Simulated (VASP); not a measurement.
**NbTe2: single point with PBE+U**

NbTe2:

```
Nb Te
1.0
     4.06290    0.00000    0.00000
    -2.03145    3.51857    0.00000
     0.00000    0.00000    6.55430
Nb Te
1 2
Direct
  0.00000 0.00000 0.00000
  0.33333 0.66667 0.25200
  0.66667 0.33333 0.74800
```

Measurements of this composition are mostly on another form, of space group No. 12.

| Item | Value |
| --- | --- |
| Program | VASP 6.6.1 |
| Task | single point |
| Functional | PBE |
| Potentials or basis | VASP PAW PBE potentials, release 64 (Nb_sv, Te) |
| Cutoff | 520 eV |
| k mesh | 5 × 5 × 3 |
| Occupations | gaussian, width 0.05 eV |
| Spin | collinear spin, zero start |
| Starting moments | [0.0, 0.0, 0.0] μB |
| Hubbard terms | Nb d U = 5 eV |

* Pressure: -2.0 GPa
* Largest force: 0.363 eV/Å
* Band gap on the k mesh: none (metal or under the smearing width)
* Net moment: 0.00 μB per cell
* Valence electrons inside the program's atomic spheres: Nb 10.13; Te 3.42

Forces in eV/Å, atoms in the order of the input:
```
Nb   0.000  0.000  0.000
Te   0.000  0.000  0.363
Te   0.000  0.000 -0.363
```

Stress tensor (GPa, compression positive):
```
-4.09  0.00  0.00
 0.00 -4.09  0.00
 0.00  0.00  2.24
```

Levels at points of the mesh, in eV from the Fermi level:
Spin up:
```csv
k point,band 10,band 11,band 12,band 13,band 14,band 15,band 16,band 17
"(0.00, 0.00, 0.00)",-0.21,-0.21,0.01,0.01,0.16,0.59,3.11,3.11
```
Spin down:
```
           k point  band 10  band 11  band 12  band 13  band 14  band 15  band 16  band 17
(0.00, 0.00, 0.00)    -0.21    -0.21     0.01     0.01     0.16     0.58     3.11     3.11
```

Eigenvalues of the final occupation matrices:
```csv
site,spin,trace,eigenvalues
site 1 d,1,0.99,0.11 0.16 0.16 0.28 0.28
site 1 d,2,0.99,0.11 0.16 0.16 0.28 0.28
```

Wall time 100 s on 1 thread of Intel(R) Xeon(R) Platinum 8259CL CPU @ 2.50GHz (Skylake/Cascade Lake) (shared host), peak memory 0.25 GiB.

Caveat: this functional lacks dispersion, which binds the layers, so the pressure and a relaxed spacing across them are unreliable; the U is typed as a test and isn't derived for this compound. Spin-orbit coupling is left out, which matters for the levels of Te.
